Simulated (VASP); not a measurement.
Calculation: PBEsol GGA, VASP's PBE PAW potentials (set 64) (plane waves; VASP 6.6.1).

VASP input:

**KPOINTS**
```
Automatic mesh
0
Gamma
2 2 2
0 0 0
```

**POSCAR**
```
K2S
1
    0.0000000000     3.7416800000     3.7416800000
    3.7416800000     0.0000000000     3.7416800000
    3.7416800000     3.7416800000     0.0000000000
K S
2 1
Direct
  0.2500000000   0.2500000000   0.2500000000
  0.7500000000   0.7500000000   0.7500000000
  0.0000000000   0.0000000000   0.0000000000
```

### INCAR
```
SYSTEM = K2S
PREC = Accurate
ENCUT = 300
EDIFF = 1E-6
NELM = 100
ALGO = Normal
LREAL = .FALSE.
LASPH = .TRUE.
ISMEAR = -1
SIGMA = 0.01
GGA = PS
LWAVE = .FALSE.
LCHARG = .FALSE.
ISIF = 2
```

POTCAR, in this order: K_sv S (PBE.64 set). Program: vasp_std.

What VASP printed:

**OSZICAR**
```
       N       E                     dE             d eps       ncg     rms          rms(c)
DAV:   1     0.110093113195E+03    0.11009E+03   -0.85080E+03    96   0.846E+02
DAV:   2    -0.325795727602E+01   -0.11335E+03   -0.11183E+03   128   0.259E+02
DAV:   3    -0.110525055059E+02   -0.77945E+01   -0.77835E+01   176   0.510E+01
DAV:   4    -0.111668720938E+02   -0.11437E+00   -0.11436E+00   120   0.641E+00
DAV:   5    -0.111702691505E+02   -0.33971E-02   -0.33970E-02   160   0.868E-01    0.519E+00
DAV:   6    -0.985499588534E+01    0.13153E+01   -0.40141E+00   112   0.823E+00    0.476E+00
DAV:   7    -0.975624490617E+01    0.98751E-01   -0.90781E-01   112   0.353E+00    0.343E+00
DAV:   8    -0.976150268582E+01   -0.52578E-02   -0.13427E-01   104   0.185E+00    0.560E-01
DAV:   9    -0.975773456710E+01    0.37681E-02   -0.41851E-02   136   0.703E-01    0.462E-01
DAV:  10    -0.976227821245E+01   -0.45436E-02   -0.61852E-03    96   0.353E-01    0.981E-02
DAV:  11    -0.976256382283E+01   -0.28561E-03   -0.89802E-04   128   0.989E-02    0.601E-02
DAV:  12    -0.976274070527E+01   -0.17688E-03   -0.42220E-04    96   0.699E-02    0.805E-03
DAV:  13    -0.976274710249E+01   -0.63972E-05   -0.18281E-05   120   0.180E-02    0.555E-03
DAV:  14    -0.976274864077E+01   -0.15383E-05   -0.60900E-06    80   0.838E-03    0.415E-03
DAV:  15    -0.976274843574E+01    0.20504E-06   -0.19740E-06   112   0.493E-03
   1 F= -.97627484E+01 E0= -.97627484E+01  d E =-.743419E-14
```

OUTCAR:
```
------------------------ aborting loop because EDIFF is reached ----------------------------------------
  FORCE on cell =-STRESS in cart. coord.  units (eV):
  Direction    XX          YY          ZZ          XY          YZ          ZX
  --------------------------------------------------------------------------------------
  Total       -0.7298754     -0.7298754     -0.7298754      0.0000000     -0.0000000      0.0000000
  in kB      -11.1616747    -11.1616747    -11.1616747      0.0000000     -0.0000000      0.0000000
  external PRESSURE =     -11.1616747 kB  Pullay stress =       0.0000000 kB
  volume of cell :      104.77
      direct lattice vectors                 reciprocal lattice vectors
     0.000000000  3.741680000  3.741680000    -0.133629813  0.133629813  0.133629813
     3.741680000  0.000000000  3.741680000     0.133629813 -0.133629813  0.133629813
     3.741680000  3.741680000  0.000000000     0.133629813  0.133629813 -0.133629813
  FREE ENERGIE OF THE ION-ELECTRON SYSTEM (eV)
  ---------------------------------------------------
  free  energy   TOTEN  =        -9.7627484357 eV

  energy  without entropy=       -9.7627484357  energy(sigma->0) =       -9.76274844
```
(Selected blocks of OUTCAR.)

At this cut-off the stress carries a Pulay error, which pulls relaxed volumes low.

The structure is a typed K2S crystal. The cell was not relaxed at this level. The k-mesh is coarse (spacing up to 0.73 per Å, 2π included), so the numbers may not be converged in it. The run is one of a series of settings (KPOINTS 2×2×2 Γ-centred mesh against the base run), some of them coarse on purpose.
